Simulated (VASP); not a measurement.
Given:

```
VN
1.0
    0.00000     2.06007     2.06007
    2.06007     0.00000     2.06007
    2.06007     2.06007     0.00000
V N
1 1
Direct
  0.00000   0.00000   0.00000
  0.50000   0.50000   0.50000
```

These are PBE GGA, VASP's PBE PAW potentials (set 64) (plane waves; VASP) values and carry that method's errors. Numerical set-up: PREC = Normal, EDIFF = 1E-5, 450 eV cut-off, 17×17×17 Γ-centred mesh, first-order Methfessel-Paxton smearing of 0.10 eV, potentials V_sv N.

At this cut-off the stress carries a Pulay error, which pulls relaxed volumes low.

**Question.** Give the stress tensor in GPa (positive for a compressed cell).

**Answer.** 
```
-2.08   0.00   0.00
 0.00  -2.08   0.00
 0.00   0.00  -2.08
```
The pressure is its mean diagonal, -2.08 GPa.

The compound is VN in the rock salt structure, which distorts at low temperature. It was relaxed first. The run is not spin-polarised, so no magnetic state was tried. VASP warned that the highest band is occupied, so more bands are needed.
